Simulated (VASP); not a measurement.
An input for the unnamed code (written as the equivalent of a VASP run, and not itself run):

Unnamed-code input:
```yaml
crystal:
  lattice:
    - [0.0000000, 3.1512059, 3.1512059]
    - [3.1512059, 0.0000000, 3.1512059]
    - [3.1512059, 3.1512059, 0.0000000]
  atoms:
    - { symbol: Sr, position: [0.0000000, 0.0000000, 0.0000000] }
    - { symbol: Se, position: [0.5000000, 0.5000000, 0.5000000] }
kpoints:
  mp_grid: { grid: [8, 8, 8] }
hamiltonian:
  xc: pbe
  pseudopotentials: { kind: paw }
scf:
  occupations: { method: tetrahedron }
  max_iter: 100
output: { forces: true, stress: true, eigenvalues: true }
```

Translate this input to VASP (INCAR, KPOINTS, POSCAR, choice of POTCAR).

This is not unique; one that fits is 
### KPOINTS
```
Automatic mesh
0
Gamma
8 8 8
0 0 0
```

**INCAR**
```
SYSTEM = SrSe
PREC = Accurate; ENCUT = 520; LREAL = .False.
LASPH = .True.
EDIFF = 1E-7; NELM = 100; ALGO = Normal
LMAXMIX = 4
ISMEAR = -5
GGA = PE
ISIF = 2
LWAVE = .False.; LCHARG = .True.; LORBIT = 11
NEDOS = 601
```

### POSCAR
```
SrSe
1
    0.0000000000     3.1512058944     3.1512058944
    3.1512058944     0.0000000000     3.1512058944
    3.1512058944     3.1512058944     0.0000000000
Sr Se
1 1
Direct
  0.0000000000   0.0000000000   0.0000000000
  0.5000000000   0.5000000000   0.5000000000
```

POTCAR, in this order: Sr_sv Se (PBE.64 set). Program: vasp_std.

What does not carry over: each code has its own PAW files, so the cut-off isn't converted (ENCUT is set for VASP's; basis.ecutwfc is left out, and the unnamed code then takes the one that its files recommend); the unnamed code stops its SCF on the density residual and VASP on the energy change (EDIFF).

The compound is SrSe in the rock salt structure. It was relaxed first.
